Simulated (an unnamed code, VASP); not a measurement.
**C (start site: C_i (10-fold void)) in two plane-wave programs**

Wanted: the spread between two codes on one cell, functional and k mesh. The cell is taken from a series of runs on this material, whose earlier steps may have relaxed, scaled, displaced or heated it; both programs get it as it stands.

Calculated with the unnamed code; plane waves, with VASP 6.6.1 beside it; r2SCAN.

### 1. Set-up

The cell holds 129 atoms: 129 C. Its edges and angles: a = 10.052 Å, b = 10.052 Å, c = 10.052 Å, α = 60.0°, β = 60.0°, γ = 60.0°. It derives from C (C (Fd-3m)). Nearest the centre at fractional (0.188, 0.688, 0.688): C129 at 1.12 Å, C31 at 1.49 Å, C55 at 1.50 Å, C61 at 1.60 Å, C63 at 1.60 Å, C32 at 1.81 Å, C54 at 1.81 Å, C62 at 1.83 Å. The cell carries charge +1.

### 2. The unnamed code: single point, r2SCAN

The unnamed code runs on its default PAW (the set named soft_2) files.

With cell and atoms fixed, the geometry can't cause a difference; cores, projectors, grids and the points listed under the comparison can.

Contents of input.yaml:

```yaml
crystal:
  checkpoint: "../qp1_M1.relax.run"
  host: checkpoint
total_charge: 1
basis:
  ecutwfc: 500
  xc_grid: 2
hamiltonian:
  xc: r2scan
kpoints:
  mp_grid: { grid: [2, 2, 2], shift: [0.5, 0.5, 0.5] }
magnetization:
  spin_polarized: true
  initial_magnetization: 1
  spin_locking: { lock_magnetization: hard }
scf:
  occupations: { method: fermi_dirac, width: 0.01 }
  max_iter: 80
output:
  forces: true
  eigenvalues: true
  charged_corrections:
    epsilon: 5.87
    static_epsilon: 5.87
    defect_position: [0.1875, 0.6875, 0.6875]
  eigenstates: { localisation: true }
  populations: true
  efg: {}
checkpoint:
  write: "../qp1_M1.r2scan.run"
  compress: false
  write_wavefunctions: false
  write_every: 100000
```

Started as:

```sh
> dft run input.yaml --threads 8 --pin off --max-ram 22609MiB --backend cpu --events-out ev --progress --plain --runs-dir out
```

Numbers of over 12 decimals in the logs are rounded to 6 here.

The program printed:

```text
Warning: This run holds its total moment fixed (magnetization.spin_locking.lock_magnetization: hard) and mixes its density by anderson or broyden (scf.mixing.algorithm, typed or taken by auto). Slabs with a fixed moment have converged under broyden above another state at the same moment, at the default mixing steps and at smaller ones, and under scf.lower_state_search: standard, light or off a state that such a mixer [...]
crystal.checkpoint: the structure is that of <dir>, a `relax` run, at its step 13: its result, under pbesol at a charge of 1 e; 129 atoms read, 0 with a starting moment; this deck's functional is r2scan; no density is read with it (checkpoint.read); crystal.structure_sha256 for this input is
Engine: dft, aarch64-unknown-linux-gnu
Pseudopotentials: kind: paw
Pseudopotential: C, paw, valence charge 4, recommended cutoff 500 eV (meta_gga), C.paw
Functional definition: r2SCAN
  parameter k0 = 0.174
  parameter k1 = 0.065
  parameter a1 = 4.9479
  exchange = r2scan_x(k0 = k0, k1 = k1, a1 = a1)
  correlation = r2scan_c
Crystal: 129 atoms, lattice volume = 718.125 Å³
Basis set: ecut = 500 eV, 18149 PW (Γ), exchange–correlation on 150×150×150 points (8 copies of the dense FFT grid, shifted against one another)
Bands: 387, of which v1, the nominal top of the filled ones, is band 258 counted from 1 (257 counted from 0)
Symmetry: 1 space group operations
Space group: P1 (ITA 1), of the structure as read, at distance tolerance 9.0e-5 Å
Magnetic group: BNS 1.1 (UNI 1), of the structure as read, at distance tolerance 9.0e-5 Å
k-points: 4 of 8 (time reversal used)
Non-local potential: C, projectors of the file, l = 0: 2, l = 1: 2, l = 2: 1
PAW form: soft (Blöchl's): semilocal exchange-correlation on the pseudo side does not see the compensation charge
PAW frozen core: C, regenerated for the run's functional (the file was generated under x = pbe(κ = 0.804, μ = 0.219515), c = pbe(β = 0.066725))
PAW one-centre angular grid: C, 302 points (default); XC on 239 of its mesh's 2573 points in the sphere
Initial density: superposition of atomic densities (chi_scale 0.1, normalization cell)
Starting moments: Σ|m| = 1 μB on 129 of 129 sites
Initial wavefunctions: pseudopotential atomic-orbital guess
Functional: x = r2scan, c = r2scan; τ floored in thin density (d = 2e-4 eV/Å³)
SCF iter   1: F=—  HF=-32465.639240 eV  |F-HF|=—  |Δ(HF+E_count)|=         —  Δρ=7.12e-2 (↑7.11e-2 ↓7.12e-2)  dr2=1.01e2  dr2_τ=7.96e0  dr2_m=1.91e-1  M=1.000 μB ∫|m|=1.004 μB  β_m=1.20  ethr=3.10e-3  ⟨swp⟩=6.0  Hψ=13576  notcnv=0  defer=196
preconditioner: auto → Resta (q_TF=auto, 2.581 Å⁻¹)  ε∞=4.0  [insulator: Δε(μ)=0.368 eV  Ē_g=18.264 eV  σ=0.010 eV  W_gap=1.00  n_scr=180 (ndim 8)  ℏωp=31.4 eV  f_vac=0.000  D(μ)=0.00/eV (n_scr^D=0)  ε∞_Penn≈4.0]
spin=Collinear: Resta preconditioning applied to the charge; magnetization (m = ρ↑ − ρ↓) channel mixes plain (no charge-response kernel on spin).
SCF iter   2: F=—  HF=-32460.063175 eV  |F-HF|=—  |Δ(HF+E_count)|=    5.58e0  Δρ=5.22e-2 (↑5.21e-2 ↓5.22e-2)  dr2=5.51e1  dr2_τ=2.80e-1  dr2_m=3.92e-3  M=1.000 μB ∫|m|=1.141 μB  β_m=1.20  ethr=3.10e-3  ⟨swp⟩=2.5  Hψ=5682  notcnv=0  defer=990  κ⁻¹=1.0e0(r=1)
SCF iter   3: F=—  HF=-32454.533341 eV  |F-HF|=—  |Δ(HF+E_count)|=    5.53e0  Δρ=2.10e-2 (↑2.10e-2 ↓2.10e-2)  dr2=9.49e0  dr2_τ=5.17e-2  dr2_m=4.57e-3  M=1.000 μB ∫|m|=1.261 μB  β_m=1.20  ethr=3.10e-3  ⟨swp⟩=2.0  Hψ=4625  notcnv=0  defer=992  κ⁻¹=2.0e-1(r=2)
SCF iter   4: F=—  HF=-32453.045177 eV  |F-HF|=—  |Δ(HF+E_count)|=    1.49e0  Δρ=4.75e-3 (↑4.57e-3 ↓4.75e-3)  dr2=2.43e-1  dr2_τ=5.96e-3  dr2_m=7.97e-4  M=1.000 μB ∫|m|=1.239 μB  β_m=1.20  ethr=1.84e-3  ⟨swp⟩=3.2  Hψ=4210  notcnv=0  defer=992  κ⁻¹=1.2e-3(r=3)
SCF iter   5: F=—  HF=-32453.456359 eV  |F-HF|=—  |Δ(HF+E_count)|=   4.11e-1  Δρ=2.13e-3 (↑2.13e-3 ↓1.88e-3)  dr2=3.69e-2  dr2_τ=1.19e-3  dr2_m=1.17e-3  M=1.000 μB ∫|m|=1.200 μB  β_m=1.20  ethr=4.71e-5  ⟨swp⟩=3.0  Hψ=4235  notcnv=0  defer=992  κ⁻¹=4.6e-4(r=4)
SCF iter   6: F=—  HF=-32453.515296 eV  |F-HF|=—  |Δ(HF+E_count)|=   5.89e-2  Δρ=6.24e-4 (↑6.24e-4 ↓6.03e-4)  dr2=4.86e-3  dr2_τ=1.20e-4  dr2_m=1.27e-4  M=1.000 μB ∫|m|=1.198 μB  β_m=1.20  ethr=7.17e-6  ⟨swp⟩=2.6  Hψ=4219  notcnv=0  defer=992  κ⁻¹=1.2e-4(r=5)
SCF iter   7: F=—  HF=-32453.516371 eV  |F-HF|=—  |Δ(HF+E_count)|=   1.08e-3  Δρ=2.63e-4 (↑2.63e-4 ↓2.53e-4)  dr2=1.04e-3  dr2_τ=2.31e-5  dr2_m=4.46e-5  M=1.000 μB ∫|m|=1.207 μB  β_m=1.20  ethr=9.44e-7  ⟨swp⟩=2.5  Hψ=4184  notcnv=0  defer=992  κ⁻¹=2.5e-5(r=6)
[...]
k-point 3 ↓: bands = [... 254 lower, 12.4568, 12.9922, 13.0446, 15.3762, 16.0497, 18.4148, 18.5960, 19.0142, ... 125 higher]
--- Löwdin populations: 129 sites ---
  site symbol       q [e]    m [muB]
     0      C      3.9810     0.0001
     1      C      3.9755    -0.0005
     2      C      3.9814     0.0002
     3      C      3.9775     0.0065
     4      C      3.9767     0.0093
     5      C      3.9833    -0.0000
     6      C      3.9742    -0.0002
     7      C      3.9765    -0.0034
     8      C      3.9878     0.0015
     9      C      3.9663     0.0290
    10      C      3.9766     0.0095
    11      C      3.9817    -0.0000
    12      C      3.9760    -0.0001
    13      C      3.9815     0.0000
    14      C      3.9743    -0.0003
    15      C      3.9607    -0.0012
    16      C      3.9684    -0.0054
    17      C      3.9961     0.0019
    18      C      3.9760     0.0013
    19      C      3.9789    -0.0004
    20      C      3.9757     0.0013
    21      C      3.9961     0.0023
    22      C      3.9665    -0.0067
    23      C      3.8418     0.4205
[...]
121      C      3.9788    -0.0001
   122      C      3.9801     0.0001
   123      C      3.9797     0.0000
   124      C      3.9797    -0.0001
   125      C      3.9801     0.0011
   126      C      3.9835    -0.0007
   127      C      3.9963     0.0020
   128      C      3.8384     0.4103
  spilling = 0.003887 (of n_electrons = 515.000000)
```

It took 4.7 min on 8 threads of Arm Neoverse V2, shared host; peak memory 12 GiB.

### 3. VASP: single point, r2SCAN

The same cell, functional, mesh and smearing now go to VASP, with its own data sets.

Lines of VASP's logs that name or quote its potential files are left out.

Contents of INCAR:

```
SYSTEM = C
PREC = Accurate
ENCUT = 580
EDIFF = 1E-06
NELM = 200
ISMEAR = -1
SIGMA = 0.01
LREAL = Auto
ALGO = Normal
METAGGA = R2SCAN
LASPH = .TRUE.
NELECT = 515
NBANDS = 347
ISPIN = 2
MAGMOM = 0 -0 0 0 0.01 0 -0 -0 0 0.02 0.01 0 -0 0 -0 -0 0 0 0 -0 0 0 0 0.14 -0 -0 -0 -0 -0 0.02 0 -0 0 -0 0 0 -0 -0 0 -0 -0 0 -0 -0 0 0 -0 0 -0 -0 -0 -0 -0 0 0 0.02 0 -0 0 -0 0 0 0 -0 -0 0 -0 0 -0 0 -0 -0 -0 0 -0 -0 0 -0 0 0 0 -0 -0 -0 -0 -0 0.01 0 0 -0 -0 -0 -0 0 0 -0 0 -0 -0 0 -0 0 0 0 -0 0 -0 -0 -0 -0 -0 0 0 0 0 -0 -0 0 0.01 0.02 -0 0 0 0 -0 0 -0 0 0.14
LORBIT = 11
LWAVE = .FALSE.
LCHARG = .FALSE.
ISIF = 2
ISYM = 0
NUPDOWN = 1
GGA_COMPAT = .FALSE.
LMIXTAU = .TRUE.
```

Contents of POSCAR:

```
C
1.0
    0.0000000000      7.1076060000      7.1076060000
    7.1076060000      0.0000000000      7.1076060000
    7.1076060000      7.1076060000      0.0000000000
C
129
Direct
    0.0007134537      0.9988806641      0.9995677024
    0.0628425523      0.0598210072      0.0636493758
[... 2 atom lines left out ...]
    0.0016708994      0.0056878893      0.4943229874
    0.0644951477      0.0656123238      0.5599161680
    0.0017995925      0.0042613012      0.7476409259
[... 9 atom lines left out ...]
    0.9909739052      0.4826421983      0.0211770204
    0.0637964410      0.5610834016      0.0599895743
[... 3 atom lines left out ...]
    0.0613722858      0.5637734683      0.5656627324
    0.9829100680      0.4920383982      0.7553446868
    0.0180340545      0.5184082491      0.8576628659
    0.0015525263      0.7498408786      0.9967418515
[... 3 atom lines left out ...]
    0.0006139478      0.7521810463      0.4993835381
    0.0666713296      0.8241686746      0.5496873590
    0.0073939869      0.7718670482      0.7306773229
    0.0671690286      0.8205073672      0.8086181360
[... 2 atom lines left out ...]
    0.2518806801      0.0019000248      0.2477140458
[... 1 atom line left out ...]
    0.2520156541      0.0027083513      0.4978432639
[... 1 atom line left out ...]
    0.2513379255      0.0026776303      0.7489399983
[... 1 atom line left out ...]
    0.2497101177      0.2511216718      0.0006080472
[... 4 atom lines left out ...]
    0.3124645053      0.3144882037      0.5628745387
    0.2484924073      0.2536440251      0.7497497235
    0.3116325274      0.3171665162      0.8120651300
    0.2523091042      0.5003771125      0.9980390154
[... 3 atom lines left out ...]
    0.2502391992      0.5014098643      0.5020651977
    0.3214957639      0.5667212342      0.5540644818
    0.2725341519      0.5072307763      0.7391522599
    0.3241694379      0.5663635165      0.8100249750
    0.2513218700      0.7509092370      0.9989283632
[... 1 atom line left out ...]
    0.2511365807      0.7510884522      0.2491636698
    0.3161136276      0.8151674967      0.3082406664
    0.2549283640      0.7551618536      0.4931454521
    0.3161298737      0.8158846511      0.5592731665
    0.2554992980      0.7545647876      0.7470747661
    0.3153905548      0.8157646088      0.8111217101
[... 14 atom lines left out ...]
    0.5005153956      0.2516085359      0.7495537642
[... 5 atom lines left out ...]
    0.5045998475      0.5016451830      0.4961734590
    0.5658915027      0.5642405162      0.5604083644
    0.5058811374      0.5013992753      0.7484566034
[... 3 atom lines left out ...]
    0.5029706030      0.7510151830      0.2473522489
[... 1 atom line left out ...]
    0.5029457132      0.7517744665      0.4976779612
[... 1 atom line left out ...]
    0.5021057710      0.7516469177      0.7487870242
[... 7 atom lines left out ...]
    0.7519114426      0.0001566048      0.7485570956
[... 17 atom lines left out ...]
    0.7539429724      0.7479839589      0.9985396787
    0.8146892527      0.8121866371      0.0607172387
[... 4 atom lines left out ...]
    0.7511447784      0.7496329973      0.7487641469
    0.8174190216      0.8111729500      0.8095744813
    0.1089836225      0.6085764784      0.7663595529
```

Contents of KPOINTS:

```
Points of the shifted mesh
8
Reciprocal
 0.2500000000  0.2500000000  0.2500000000 1
 0.2500000000  0.2500000000  0.7500000000 1
 0.2500000000  0.7500000000  0.2500000000 1
 0.2500000000  0.7500000000  0.7500000000 1
 0.7500000000  0.2500000000  0.2500000000 1
 0.7500000000  0.2500000000  0.7500000000 1
 0.7500000000  0.7500000000  0.2500000000 1
 0.7500000000  0.7500000000  0.7500000000 1
```

Potentials, in the order of the species: C (PBE family, release 64).

Started as:

```sh
> export OMP_NUM_THREADS=3
> mpirun -np 1 vasp_std
```

The program printed:

```text
[banner, memory and clock lines left out]
running    1 mpi-ranks, on    1 nodes
[...]
Offloading initialized ...    1 GPUs detected
[...]
|                                                                             |
|               ----> ADVICE to this user running VASP <----                  |
|                                                                             |
|     You enforced a specific xc type in the INCAR file but a different       |
|     [... a line on the potential file left out ...]
|     I HOPE YOU KNOW WHAT YOU ARE DOING!                                     |
|                                                                             |

 LDA part: xc-table for (None), standard interpolation
 POSCAR, INCAR and KPOINTS ok, starting setup
[...]
entering main loop
       N       E                     dE             d eps       ncg     rms          rms(c)
DAV:   1     0.167835591311E+04    0.16784E+04   -0.30289E+05 11104   0.165E+03
DAV:   2    -0.125484173749E+04   -0.29332E+04   -0.27887E+04 13440   0.310E+02
DAV:   3    -0.141264618524E+04   -0.15780E+03   -0.15612E+03 13784   0.665E+01
DAV:   4    -0.141579669566E+04   -0.31505E+01   -0.31370E+01 14008   0.930E+00
DAV:   5    -0.141586439180E+04   -0.67696E-01   -0.67583E-01 13856   0.132E+00BRMIX: very serious problems
 the old and the new charge density differ
 old charge density:   516.00000 new  515.00000
    0.422E+01
DAV:   6    -0.127382602614E+04    0.14204E+03   -0.18788E+01 12952   0.825E+00    0.309E+01
DAV:   7    -0.126717746478E+04    0.66486E+01   -0.18159E+01 12616   0.724E+00    0.857E+00
DAV:   8    -0.126730461753E+04   -0.12715E+00   -0.72765E-01 13720   0.164E+00    0.366E+00
DAV:   9    -0.126733002238E+04   -0.25405E-01   -0.58310E-02 13336   0.617E-01    0.158E+00
[...]
DAV:  15    -0.126732830541E+04   -0.52388E-05   -0.19143E-05 13440   0.792E-03    0.695E-03
DAV:  16    -0.126732830683E+04   -0.14237E-05   -0.49244E-06 11320   0.395E-03    0.398E-03
DAV:  17    -0.126732830692E+04   -0.92505E-07   -0.87666E-07  7760   0.152E-03
   1 F= -.12673283E+04 E0= -.12673283E+04  d E =-.197251E-09  mag=     1.0000
```

From OUTCAR (step 3):

```text
 magnetization (x)
# of ion       s       p       d       tot
------------------------------------------
    1        0.000   0.000   0.000   0.000
    2       -0.000  -0.000   0.000  -0.001
    3        0.000  -0.000   0.000   0.000
    4        0.001   0.005   0.000   0.005
    5        0.002   0.006   0.000   0.008
    6        0.000  -0.000   0.000  -0.000
[...]
127        0.000  -0.001   0.000  -0.001
  128        0.001   0.001   0.000   0.002
  129        0.022   0.231   0.000   0.253
--------------------------------------------------
tot          0.092   0.564   0.000   0.657
```

The run ends at a pressure of 6.47 GPa, with forces up to 0.78 eV/Å.

### 4. Comparison

Known differences besides the potentials themselves: VASP starts from the moments at which the unnamed code ended; VASP keeps PBE cores, the unnamed code makes them for the functional; the cutoff is 500 eV in the unnamed code and 580 eV in VASP (PREC = Accurate, projectors in real space); site moments are counted in spheres of each program's own size. Total energies have different zeros and are not compared.

Both answers:

| quantity | unnamed code | VASP | difference |
| --- | --- | --- | --- |
| total moment, fixed by the input (μB) | 1.00 | 1.00 | 0.00 |
| moment on C24 (μB) | 0.14 | 0.26 | -0.12 |
| moment on C129 (μB) | 0.14 | 0.25 | -0.11 |

Forces on 7 of the 129 atoms, those with the largest forces and the largest differences (eV/Å; atoms numbered as in POSCAR):

| atom | unnamed code x, y, z | VASP x, y, z |
| --- | --- | --- |
| C23 | 0.185, 0.214, -0.217 | 0.136, 0.181, -0.214 |
| C24 | -0.124, -0.124, 0.780 | -0.124, -0.124, 0.700 |
| C31 | -0.022, 0.121, 0.176 | 0.029, 0.089, 0.172 |
| C55 | 0.216, 0.039, 0.092 | 0.170, 0.073, 0.087 |
| C56 | -0.237, -0.042, -0.043 | -0.215, -0.040, -0.045 |
| C120 | -0.200, -0.021, 0.030 | -0.178, -0.023, 0.031 |
| C129 | -0.027, 0.029, -0.853 | -0.028, 0.030, -0.775 |

The forces differ by 9.4 meV/Å r.m.s., which is 12.8 % of the r.m.s. force of 0.074 eV/Å (both taken over all components). The cell carries a charge of +1 e against a uniform background, so its pressure also hangs on how the neutralising background is counted, and in a defect's cell a gap may be the spacing between its levels. The total moments and the pattern agree; the site moments differ because the programs count them in spheres of different size.

### 5. Summary of results

| Item | Value |
| --- | --- |
| r.m.s. force difference (single point, r2SCAN) | 9.4 meV/Å |

In words: The r.m.s. force difference is 9.4 meV/Å (single point, r2SCAN), within the 12 meV/Å picked in this series as the mark of a large difference. How closely two codes agree says nothing of how well the functional describes the real material.

[Lines on the potential files, build, host, timing and source positions are cut from VASP's logs without a mark.]

[Logs are printed without paths, hosts, clocks, repeated set-up lines and the standing remarks that a program may print on its own settings, such as how far it seeks lower states.]

[Hosts, paths, dates, database ids (printed as entryN), source tags and the programs' standing remarks are cut or masked in the printed files.]

[VASP runs that did not converge can be left out without a line of their own.]
